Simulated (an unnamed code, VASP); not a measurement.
# Cross-check of InGaP2 (CuAu-ordered zincblende type (invented)) between VASP and the unnamed code

One calculation is typed for both programs; each brings its own data sets. How far apart do they land? The cell is generated by rule, not measured, and may not be a known phase. The cell is taken from a series of runs on this material, whose earlier steps may have relaxed, scaled, displaced or heated it; both programs get it as it stands.

Main program and level: unnamed code; plane waves, with VASP 6.6.1 beside it; PBE.

In doubt: the program warns that the response may not be converged on this k-mesh, which bears on the force constants and all frequencies.

## (1) The starting structure

The structure is tetragonal, space group P-4m2 (No. 115). The conventional cell has a = 4.032 Å, b = 4.032 Å, c = 5.742 Å, α = 90.00°, β = 90.00°, γ = 90.00°. Ga has 4 P at 2.41 Å nearest. Nearest to In lie 4 P at 2.55 Å. Nearest to P lie 2 Ga at 2.41 Å and 2 In at 2.55 Å. Farther neighbours are not listed.

## (2) the unnamed code: zone-centre phonons, PBE

The unnamed code runs on its PAW soft_1 files.

Second derivatives magnify differences that forces hide, and they need a tight electronic threshold.

The input, input.yaml:

```yaml
crystal:
  lattice:
    - [4.032183604, 0.0, 0.0]
    - [0.0, 4.032183604, 0.0]
    - [0.0, 0.0, 5.741520755]
  atoms:
    - { symbol: Ga, position: [0.0, 0.0, 0.0] }
    - { symbol: In, position: [0.5, 0.5, 0.5] }
    - { symbol: P, position: [0.0, 0.5, 0.2290389803] }
    - { symbol: P, position: [0.5, 0.0, 0.7709610197] }
kpoints:
  mp_grid: { grid: [6, 6, 4] }
hamiltonian:
  xc: pbe
  pseudopotentials: { kind: paw, paw: { folder: soft_1 } }
scf:
  occupations: { method: fixed }
output:
  eigenvalues: true
phonons:
  method: dfpt
  dielectric: true
  rigid_motions: translations
```

Launch:

```console
dft run input.yaml --threads 4 --pin off --max-ram 9216MiB --backend cpu --events-out ev --progress --plain --runs-dir out
```

Numbers of over 12 decimals in the logs are rounded to 6 here.

The log of the run:

```text
Engine: dft, aarch64-unknown-linux-gnu
Pseudopotentials: kind: paw
Pseudopotential: Ga, paw, valence charge 13, recommended cutoff 420 eV (normal), soft_1/Ga.paw
Pseudopotential: In, paw, valence charge 13, recommended cutoff 420 eV (normal), soft_1/In.paw
Pseudopotential: P, paw, valence charge 5, recommended cutoff 420 eV (normal), soft_1/P.paw
Functional definition: PBE
  parameter kappa = 0.804
  parameter beta = 0.066725
  exchange = pbe_x(kappa = kappa, mu = beta*pi^2/3)
  correlation = pbe_c(beta = beta)
Crystal: 4 atoms, lattice volume = 93.349 Å³
Basis set: ecut = 420 eV, 1843 PW (Γ), exchange–correlation on 54×54×80 points (8 copies of the dense FFT grid, shifted against one another)
Bands: 22, of which v1, the nominal top of the filled ones, is band 18 counted from 1 (17 counted from 0)
Symmetry: 8 space group operations
k-points: 76 of 144 (irreducible under 1 space group operation, time reversal used)
Non-local potential: Ga, projectors of the file, l = 0: 2, l = 1: 2, l = 2: 3, l = 3: 1
Non-local potential: In, projectors of the file, l = 0: 2, l = 1: 2, l = 2: 2, l = 3: 1
Non-local potential: P, projectors of the file, l = 0: 2, l = 1: 2, l = 2: 1
PAW form: soft (Blöchl's): semilocal exchange-correlation on the pseudo side does not see the compensation charge
PAW one-centre angular grid: Ga, 590 points (default); XC on 64 Gauss nodes
PAW one-centre angular grid: In, 590 points (default); XC on 64 Gauss nodes
PAW one-centre angular grid: P, 110 points (default); XC on 64 Gauss nodes
Initial density: superposition of atomic densities (chi_scale 0.1, normalization cell, long waves kept (reshape's long-wave potential 0.01 eV rms))
Initial wavefunctions: pseudopotential atomic-orbital guess
Functional: x = pbe(κ = 0.804, μ = 0.219515), c = pbe(β = 0.066725)
SCF iter   1: F=—  HF=-10893.881814 eV  |F-HF|=—  |Δ(HF+E_count)|=         —  Δρ=3.90e-2  dr2=1.53e0  ethr=3.10e-3  ⟨swp⟩=5.0  Hψ=7194  notcnv=0  defer=129
preconditioner: auto → Resta (q_TF=auto, 2.328 Å⁻¹)  ε∞=4.0  [insulator: Δε(μ)=1.045 eV  Ē_g=13.255 eV  n_scr=20 (ndim 8)  ℏωp=23.1 eV  f_vac=0.000  ε∞_Penn≈4.0]
SCF iter   2: F=—  HF=-10893.571602 eV  |F-HF|=—  |Δ(HF+E_count)|=   3.10e-1  Δρ=2.17e-2  dr2=3.71e-1  ethr=3.10e-3  ⟨swp⟩=2.5  Hψ=2726  notcnv=0  defer=138
SCF iter   3: F=—  HF=-10893.532042 eV  |F-HF|=—  |Δ(HF+E_count)|=   3.96e-2  Δρ=4.59e-3  dr2=2.29e-2  ethr=1.03e-3  ⟨swp⟩=2.1  Hψ=3026  notcnv=0  defer=150
SCF iter   4: F=—  HF=-10893.529018 eV  |F-HF|=—  |Δ(HF+E_count)|=   3.02e-3  Δρ=2.37e-3  dr2=5.81e-3  ethr=6.35e-5  ⟨swp⟩=2.8  Hψ=3302  notcnv=0  defer=151
SCF iter   5: F=—  HF=-10893.528208 eV  |F-HF|=—  |Δ(HF+E_count)|=   8.10e-4  Δρ=8.35e-4  dr2=7.84e-4  ethr=1.62e-5  ⟨swp⟩=2.0  Hψ=3197  notcnv=0  defer=151
SCF iter   6: F=—  HF=-10893.529365 eV  |F-HF|=—  |Δ(HF+E_count)|=   1.16e-3  Δρ=1.98e-4  dr2=3.22e-5  ethr=2.18e-6  ⟨swp⟩=3.0  Hψ=3166  notcnv=0  defer=151
SCF iter   7: F=—  HF=-10893.529411 eV  |F-HF|=—  |Δ(HF+E_count)|=   4.59e-5  Δρ=4.38e-5  dr2=1.25e-6  ethr=8.95e-8  ⟨swp⟩=2.0  Hψ=2692  notcnv=0  defer=137
SCF iter   8: F=—  HF=-10893.529414 eV  |F-HF|=—  |Δ(HF+E_count)|=   2.97e-6  Δρ=1.33e-5  dr2=1.11e-7  ethr=3.46e-9  ⟨swp⟩=2.3  Hψ=3067  notcnv=0  defer=66
SCF iter   9: F=—  HF=-10893.529414 eV  |F-HF|=—  |Δ(HF+E_count)|=   3.02e-7  Δρ=2.56e-6  dr2=7.33e-9  ethr=3.09e-10  ⟨swp⟩=2.0  Hψ=2658  notcnv=0  defer=69
SCF iter  10: F=—  HF=-10893.529414 eV  |F-HF|=—  |Δ(HF+E_count)|=   8.96e-9  Δρ=8.13e-7  dr2=8.50e-10  ethr=2.03e-11  ⟨swp⟩=2.9  Hψ=3808  notcnv=0  defer=69
SCF iter  11: F=—  HF=-10893.529414 eV  |F-HF|=—  |Δ(HF+E_count)|=   1.42e-9  Δρ=2.21e-7  dr2=1.11e-10  ethr=1.00e-12  ⟨swp⟩=11.8  Hψ=12135  notcnv=0
SCF iter  12: F=-10893.529414 eV  HF=-10893.529414 eV  |F-HF|=3.64e-12  |Δ(HF+E_count)|=  1.20e-10  Δρ=1.03e-7  dr2=6.10e-12  ethr=1.00e-12  ⟨swp⟩=7.0  Hψ=8424  notcnv=0
SCF 1 converged in 12 iterations: F = -10893.529414 eV  dr2 = 6.10e-12
  greatest PAW one-centre occupation: 0.994 electrons in one spin orbital (limit 2), on the Ga atom at site 0 (counted from 0), in its partial waves of l = 2
DFPT response loops at Γ: preconditioner auto → Resta (q_TF=auto, 2.328 Å⁻¹)  ε∞=8.6 (no band partly filled); β = 1.00, the filter's whole step (`scf.mixing.beta` (0.50) is not read by the response loops at its default; to damp them type it under 1.00, their step now; it binds the ground state too); Broyden in place of MSR1
── the response to a field inside a basis, on 14×14×10 k-points: an SCF that follows is theirs, and a resumed run solves both again ──
Bands: 19, of which v1, the nominal top of the filled ones, is band 18 counted from 1 (17 counted from 0)
k-points: 140
Initial density: handed on by an earlier stage of this run
Initial wavefunctions: pseudopotential atomic-orbital guess (no wavefunctions were taken with the density)
Eigensolver: Dense (140 Hₖ)
SCF iter   1: F=—  HF=-10893.532943 eV  |F-HF|=—  |Δ(HF+E_count)|=         —  Δρ=2.34e-4  dr2=4.96e-5  ethr=1.00e-1
preconditioner: auto → Resta (q_TF=auto, 2.328 Å⁻¹)  ε∞=4.4  [insulator: Δε(μ)=0.929 eV  Ē_g=12.441 eV  n_scr=20 (ndim 8)  ℏωp=23.1 eV  f_vac=0.015  ε∞_Penn≈4.4]
SCF iter   2: F=—  HF=-10893.532937 eV  |F-HF|=—  |Δ(HF+E_count)|=   6.14e-6  Δρ=1.45e-4  dr2=1.53e-5  ethr=1.38e-7
SCF iter   3: F=—  HF=-10893.532938 eV  |F-HF|=—  |Δ(HF+E_count)|=   5.06e-7  Δρ=3.39e-5  dr2=9.34e-7  ethr=4.26e-8
SCF iter   4: F=—  HF=-10893.532937 eV  |F-HF|=—  |Δ(HF+E_count)|=   7.14e-7  Δρ=1.35e-5  dr2=1.88e-7  ethr=2.59e-9
SCF iter   5: F=-10893.532937 eV  HF=-10893.532937 eV  |F-HF|=3.63e-8  |Δ(HF+E_count)|=   1.42e-7  Δρ=5.06e-6  dr2=3.32e-8  ethr=5.22e-10
SCF 1 converged in 5 iterations: F = -10893.532937 eV  dr2 = 3.32e-8
DFPT response loops at Γ: preconditioner auto → Resta (q_TF=auto, 2.328 Å⁻¹)  ε∞=8.0 (no band partly filled); β = 1.00, the filter's whole step (`scf.mixing.beta` (0.50) is not read by the response loops at its default; to damp them type it under 1.00, their step now; it binds the ground state too); Broyden in place of MSR1
WARN: field response: ε∞ stands inside a basis, on 14×14×10 points; the force constants stand on the 6×6×4 k-mesh, whose period is 7.85 times the interband length at k = (0.0000, 0.0000, 0.0000), direct gap 0.813 eV, under 14: take them and everything formed from them as unconverged, and compare with a denser kpoints.mp_grid
SCF converged after 12 iterations
Free energy (F): -10893.529414 eV
Harris-Foulkes:  -10893.529414 eV  (|F-HF|=3.64e-12)
Internal energy: -10893.529414 eV  (E = F + TS)
E sigma→0 (E₀):  -10893.529414 eV
Fermi energy:    6.763960 eV
--- Per-component energies (eV) ---
  E_band       = -119.937229
  E_kinetic    = 466.690481
  E_local      = -3058.978130  (includes V_loc(G=0)·N_el)
  E_nonlocal   = 299.285084
  E_hartree    = 1570.532800
  E_xc         = -350.905084
  E_vxc        = -265.944745  (∫ρ·V_xc dr)
  E_paw        = -7318.717085  (= ΣΔE_a)
  E_vpaw       = -702.055354  (= ΣTr[D̂ρ^β])
  E_aug_tail   = -0.000050  (compensation charges beyond the density's cutoff)
  E_ewald      = -2501.437431
  E_smearing   = -0.000000  (= −TS)
  E_closure    = 0.000000  (closes the sum)
  Σ components = -10893.529414   (vs F -10893.529414, Δ=0.00e0)
--- Band table (eV; the first three rows and the last of 76) ---
  k-point 0: bands = [... 14 lower, 4.2708, 6.5934, 6.7640, 6.7640, 7.5770, 8.5532, 8.8381, 10.7373]
  k-point 1: bands = [... 14 lower, 4.4908, 5.0796, 6.2416, 6.2416, 8.5408, 8.7458, 9.5641, 10.2578]
  k-point 2: bands = [... 14 lower, 4.8920, 4.8920, 5.5989, 5.5989, 8.8731, 8.9720, 10.0348, 10.3854]
  k-point 75: bands = [... 14 lower, 3.5473, 3.6459, 3.7040, 3.7040, 11.1173, 11.1997, 11.1997, 11.2131]
--- Phonons (Γ-DFPT): 7 representative perturbations + reference, on 76 of 144 k-points (Σ response iterations 22) ---
  k mesh reduced under 1 symmetry operation, with k and −k counted as one. Each operation leaves every solved perturbation unchanged. A smaller set is not considered because the run solves the response to a homogeneous field
  ASR residual: 1.821e-4 → 0.000e0 eV/Å²; symmetrization residual: 1.616e-5 eV/Å²
  ASR residual per site (eV/Å²): 1.82e-4 2.02e-5 2.50e-5 2.50e-5
  Γ frequencies (cm⁻¹): 0.00 0.00 0.00 79.66 79.66 205.64 310.48 310.48 319.58 321.61 321.61 329.87
  ε∞ (high-frequency dielectric tensor):
       11.167792     0.000000    -0.000000
        0.000000    11.167792     0.000000
       -0.000000     0.000000    11.185326
  ε⁰ (static dielectric tensor: ions relaxed, cell fixed):
       14.044446    -0.000000    -0.000000
       -0.000000    14.044446    -0.000000
       -0.000000    -0.000000    13.755297
  ε⁰ − ε∞ (ionic part):
        2.876654    -0.000000    -0.000000
       -0.000000     2.876654    -0.000000
       -0.000000    -0.000000     2.569971
  softest optical mode at Γ: 79.66 cm⁻¹; the repairs (sum rule, projections) moved no ω² at Γ by more than (1.55 cm⁻¹)²
  Born effective charges Z* (e; rows j = field, columns β = displacement):
    site 0:
         2.49882    0.00000   -0.00000
         0.00000    2.49882    0.00000
        -0.00000    0.00000    2.07399
    site 1:
         2.37417    0.00000    0.00000
         0.00000    2.37417    0.00000
         0.00000    0.00000    2.66039
    site 2:
        -2.24271    0.00000   -0.00000
         0.00000   -2.63028    0.00000
        -0.00000    0.00000   -2.36719
    site 3:
        -2.63028    0.00000    0.00000
         0.00000   -2.24271    0.00000
        -0.00000    0.00000   -2.36719
  Z* charge neutrality: 9.180e-4 e pre-enforcement
  solved inside a basis spanned on kpoints, on 14×14×10 k-points transformed towards the longest dipole: ε∞ is read to err by 5.5e-2, Z* by 2.9e-2 e (field_mesh: kpoints solves on kpoints); Z* is corrected for what the basis lacks
  optical modes at Γ without the LO–TO term, one row a degenerate level:
      ω (cm⁻¹)  modes    IR ((D/Å)²/amu)
         79.66      2             0.0327
        205.64      1             0.2085
        310.48      2            18.4588
[...]
optical modes at Γ + LO–TO along q̂ = [1.0000, 0.0000, 0.0000]:
      ω (cm⁻¹)  modes    IR ((D/Å)²/amu)
[...]
optical modes at Γ + LO–TO along q̂ = [0.0000, 1.0000, 0.0000]:
      ω (cm⁻¹)  modes    IR ((D/Å)²/amu)
[...]
329.87      1             0.0000
        351.00      1            11.8573
  optical modes at Γ + LO–TO along q̂ = [0.0000, 0.0000, 1.0000]:
      ω (cm⁻¹)  modes    IR ((D/Å)²/amu)
         79.66      2             0.0327
        206.39      1             0.1098
        310.48      2            18.4588
        321.61      2             5.7049
        329.87      1             0.0000
        353.11      1            11.0833
```

The job ended after 85 s (4 threads of Arm Neoverse V1, shared host; peak memory 1.2 GiB).

Reading the cycles: dr2 is the Hartree energy of the density residual (eV), the measure of convergence; HF is the Harris–Foulkes estimate of the energy, which meets the free energy F at convergence.

(Continued in part 2 of 3.)

[Lines on the potential files, build, host, timing and source positions are cut from VASP's logs without a mark.]

[Logs are printed without paths, hosts, clocks, repeated set-up lines and the standing remarks that a program may print on its own settings, such as how far it seeks lower states.]

[Hosts, paths, dates, database ids (printed as entryN), source tags and the programs' standing remarks are cut or masked in the printed files.]

[VASP runs that did not converge can be left out without a line of their own.]
